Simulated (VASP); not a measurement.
These are LDA (Ceperley-Alder, Perdew-Zunger), VASP's LDA PAW potentials (set 64) (plane waves; VASP) values and carry that method's errors.

VASP ran on this input.

INCAR:
```
SYSTEM = ZrFeF6
PREC = Accurate; ENCUT = 400; LREAL = .FALSE.
LASPH = .TRUE.
EDIFF = 1E-6; NELM = 100; ALGO = Normal
LMAXMIX = 4
ISMEAR = -1; SIGMA = 0.01
ISPIN = 2
ISIF = 2
LWAVE = .FALSE.; LCHARG = .FALSE.; LORBIT = 11
```

File POSCAR:
```
ZrFeF6
1
    2.8755720000     1.6602120000     4.6787270000
   -2.8755720000     1.6602120000     4.6787270000
    0.0000000000    -3.3204240000     4.6787270000
Zr Fe F
1 1 6
Direct
  0.4972660000   0.4945990000   0.4926050000
  0.0003330000  -0.0021470000   0.0072080000
  0.6774920000   0.2751030000   0.8144830000
  0.3288880000   0.7395030000   0.1755780000
  0.8330900000   0.6685350000   0.2481020000
  0.1682660000   0.3324510000   0.7520350000
  0.2648460000   0.8092390000   0.6761680000
  0.7298190000   0.1827160000   0.3338200000
```

### KPOINTS
```
Automatic mesh
0
Gamma
3 3 3
0 0 0
```

POTCAR, in this order: Zr_sv Fe F (LDA.64 set). Program: vasp_std. The INCAR's line for the spin-polarised start is left out here.

Output

OSZICAR:
```
       N       E                     dE             d eps       ncg     rms          rms(c)
DAV:   1     0.643846303274E+03    0.64385E+03   -0.28230E+04  2192   0.131E+03
DAV:   2     0.189192469411E+01   -0.64195E+03   -0.61161E+03  2774   0.399E+02
DAV:   3    -0.603573097254E+02   -0.62249E+02   -0.61615E+02  2973   0.141E+02
DAV:   4    -0.629491197935E+02   -0.25918E+01   -0.25828E+01  3456   0.268E+01
DAV:   5    -0.630839290537E+02   -0.13481E+00   -0.13478E+00  3063   0.372E+00    0.306E+01
DAV:   6    -0.561944017110E+02    0.68895E+01   -0.35593E+01  3119   0.477E+01    0.206E+01
DAV:   7    -0.559462826053E+02    0.24812E+00   -0.30695E+00  3024   0.183E+01    0.121E+01
DAV:   8    -0.558238776705E+02    0.12240E+00   -0.70986E-01  3441   0.397E+00    0.668E+00
DAV:   9    -0.560013310336E+02   -0.17745E+00   -0.19402E+00  3363   0.461E+00    0.483E+00
DAV:  10    -0.559794084767E+02    0.21923E-01   -0.18484E-01  3205   0.194E+00    0.433E+00
DAV:  11    -0.558694405259E+02    0.10997E+00   -0.32202E-01  3086   0.256E+00    0.379E+00
DAV:  12    -0.559035559789E+02   -0.34115E-01   -0.17742E-01  3187   0.122E+00    0.431E+00
DAV:  13    -0.558992208726E+02    0.43351E-02   -0.19002E-01  3017   0.111E+00    0.428E+00
DAV:  14    -0.558929432983E+02    0.62776E-02   -0.41644E-03  3180   0.577E-01    0.424E+00
DAV:  15    -0.558866704485E+02    0.62728E-02   -0.21704E-01  3038   0.253E+00    0.457E+00
DAV:  16    -0.559560643453E+02   -0.69394E-01   -0.45646E-01  2950   0.331E+00    0.667E+00
DAV:  17    -0.558994332713E+02    0.56631E-01   -0.25302E-01  3057   0.234E+00    0.618E+00
DAV:  18    -0.558405237313E+02    0.58910E-01   -0.47753E-01  3022   0.260E+00    0.471E+00
DAV:  19    -0.558220878385E+02    0.18436E-01   -0.54715E-02  3006   0.171E+00    0.347E+00
DAV:  20    -0.558110391249E+02    0.11049E-01   -0.22718E-01  2982   0.189E+00    0.249E+00
DAV:  21    -0.558155433851E+02   -0.45043E-02   -0.31529E-03  3072   0.392E-01    0.257E+00
DAV:  22    -0.558063167972E+02    0.92266E-02   -0.18017E-02  3065   0.115E+00    0.234E+00
DAV:  23    -0.558119144418E+02   -0.55976E-02   -0.91998E-03  3257   0.558E-01    0.275E+00
DAV:  24    -0.558058003704E+02    0.61141E-02   -0.17599E-02  2875   0.724E-01    0.208E+00
DAV:  25    -0.558078264360E+02   -0.20261E-02   -0.38777E-02  2953   0.704E-01    0.179E+00
DAV:  26    -0.558070675356E+02    0.75890E-03   -0.15787E-02  2914   0.915E-01    0.110E+00
DAV:  27    -0.558085084196E+02   -0.14409E-02   -0.12147E-02  3345   0.607E-01    0.110E+00
DAV:  28    -0.558078127036E+02    0.69572E-03   -0.10546E-02  3018   0.567E-01    0.337E-01
DAV:  29    -0.558080766268E+02   -0.26392E-03   -0.11970E-03  3074   0.254E-01    0.196E-01
DAV:  30    -0.558080947233E+02   -0.18097E-04   -0.16338E-04  3076   0.921E-02    0.179E-01
DAV:  31    -0.558080937475E+02    0.97579E-06   -0.20016E-04  2851   0.101E-01    0.964E-02
DAV:  32    -0.558081068493E+02   -0.13102E-04   -0.71995E-05  2589   0.426E-02    0.104E-01
DAV:  33    -0.558081109165E+02   -0.40672E-05   -0.18925E-05  2129   0.408E-02    0.643E-02
DAV:  34    -0.558081153841E+02   -0.44676E-05   -0.39308E-05  2470   0.396E-02    0.301E-02
DAV:  35    -0.558081202026E+02   -0.48185E-05   -0.13692E-05  2033   0.228E-02    0.166E-02
DAV:  36    -0.558081210470E+02   -0.84439E-06   -0.43413E-05  2236   0.376E-02    0.149E-02
DAV:  37    -0.558081235923E+02   -0.25453E-05   -0.54556E-06  1491   0.123E-02    0.199E-02
DAV:  38    -0.558081239757E+02   -0.38340E-06   -0.91354E-07  1264   0.868E-03
   1 F= -.55808124E+02 E0= -.55803375E+02  d E =-.949802E-02  mag=     4.0000
```

OUTCAR:
```
------------------------ aborting loop because EDIFF is reached ----------------------------------------
  FORCE on cell =-STRESS in cart. coord.  units (eV):
  Direction    XX          YY          ZZ          XY          YZ          ZX
  --------------------------------------------------------------------------------------
  Total      -13.3057609    -15.3821770    -13.8995470     -0.0646223     -0.7342966     -0.9753804
  in kB     -159.0682660   -183.8914918   -166.1668853     -0.7725498     -8.7783998    -11.6605181
  external PRESSURE =    -169.7088810 kB  Pullay stress =       0.0000000 kB
  volume of cell :      134.02
      direct lattice vectors                 reciprocal lattice vectors
     2.875572000  1.660212000  4.678727000     0.173878449  0.100388786  0.071244450
    -2.875572000  1.660212000  4.678727000    -0.173878449  0.100388786  0.071244450
     0.000000000 -3.320424000  4.678727000     0.000000000 -0.200777571  0.071244450
 POSITION                                       TOTAL-FORCE (eV/Angst)
 -----------------------------------------------------------------------------------
      0.00767      0.01105      6.94543        -0.509322     -0.449010      1.709057
     -2.86844      1.63327      4.70396        -0.047680      0.254915     -0.519301
      1.15710     -1.12292      8.26768         0.136809      0.381265     -0.483793
     -1.18075      1.19076      5.82019        -0.215513     -0.261633      0.104813
      0.47319      1.66921      8.18649        -0.591471     -0.412941     -0.391627
     -0.47213     -1.66578      5.86128         0.551472      0.243010      0.139231
     -1.56544     -0.46196      8.18896         0.156593     -0.137774     -0.190911
      1.57323      0.40658      5.83135         0.519113      0.382170     -0.367469
 -----------------------------------------------------------------------------------
    total drift:                               -0.002396     -0.000076     -0.001621
  FREE ENERGIE OF THE ION-ELECTRON SYSTEM (eV)
  ---------------------------------------------------
  free  energy   TOTEN  =       -55.8081239757 eV

  energy  without entropy=      -55.7986259576  energy(sigma->0) =      -55.80337497

 total charge

# of ion       s       p       d       tot
------------------------------------------
    1        2.169   6.061   1.280   9.510
    2        0.216   0.271   6.009   6.496
    3        1.760   4.349   0.000   6.108
    4        1.762   4.362   0.000   6.125
    5        1.759   4.349   0.000   6.108
    6        1.761   4.354   0.000   6.115
    7        1.761   4.352   0.000   6.112
    8        1.764   4.368   0.000   6.132
--------------------------------------------------
tot         12.951  32.466   7.288  52.705

 magnetization (x)

# of ion       s       p       d       tot
------------------------------------------
    1        0.003   0.003   0.003   0.009
    2        0.011   0.011   3.637   3.660
    3        0.003   0.034   0.000   0.037
    4        0.003   0.033   0.000   0.036
    5        0.003   0.041   0.000   0.044
    6        0.003   0.033   0.000   0.036
    7        0.003   0.032   0.000   0.035
    8        0.003   0.028   0.000   0.031
--------------------------------------------------
tot          0.032   0.216   3.640   3.888
```
(Selected blocks of OUTCAR.)

### OUTCAR
```
 val. band max:        1.2133834220   @ k =   0.3333  -0.3333   0.3333

 cond. band min:       1.2175516042   @ k =  -0.0000   0.3333  -0.0000


 Fermi energy:         1.2168864864

 spin component 1

 k-point     1 :       0.0000    0.0000    0.0000
  band No.  band energies     occupation
      1     -49.4321      1.00000
      2     -28.1975      1.00000
      3     -28.0258      1.00000
      4     -27.9155      1.00000
      5     -23.1569      1.00000
      6     -22.9471      1.00000
      7     -22.7647      1.00000
      8     -22.1218      1.00000
      9     -22.0356      1.00000
     10     -21.9821      1.00000
     11      -6.9589      1.00000
     12      -6.8490      1.00000
     13      -6.6799      1.00000
     14      -5.9092      1.00000
     15      -5.8213      1.00000
     16      -5.7190      1.00000
     17      -5.4200      1.00000
     18      -5.3210      1.00000
     19      -5.2010      1.00000
     20      -4.3836      1.00000
     21      -4.2516      1.00000
     22      -4.1835      1.00000
     23      -3.9575      1.00000
     24      -3.9156      1.00000
     25      -3.8789      1.00000
     26      -3.6014      1.00000
     27      -3.5067      1.00000
     28      -3.4624      1.00000
     29      -1.9440      1.00000
     30      -1.8614      1.00000
     31      -1.6869      1.00000
     32      -1.2223      1.00000
     33      -1.1678      1.00000
     34       3.1775      0.00000
     35       3.2902      0.00000
     36       3.3559      0.00000
     37       3.4822      0.00000
     38       6.6275      0.00000
     39       7.1623      0.00000

 k-point     2 :       0.3333   -0.0000   -0.0000
  band No.  band energies     occupation
      1     -49.4321      1.00000
      2     -28.2000      1.00000
      3     -28.0267      1.00000
      4     -27.9191      1.00000
      5     -23.0849      1.00000
      6     -22.9454      1.00000
      7     -22.7583      1.00000
...
```

At this cut-off the stress carries a Pulay error, which pulls relaxed volumes low. The run has a spin-polarised start. Other spin orders were not tried in this run.

The structure comes from a computed database's ZrFeF6 entry; how it stands against other phases isn't given here. The cell was not relaxed at this level, atoms are displaced from their ideal sites. The k-mesh is coarse (spacing up to 0.45 per Å, 2π included), so the numbers may not be converged in it. The run ends metallic: spin-down levels at the Fermi energy are partly filled, so the printed band edges are only the mesh's levels nearest to it and mark no gap.
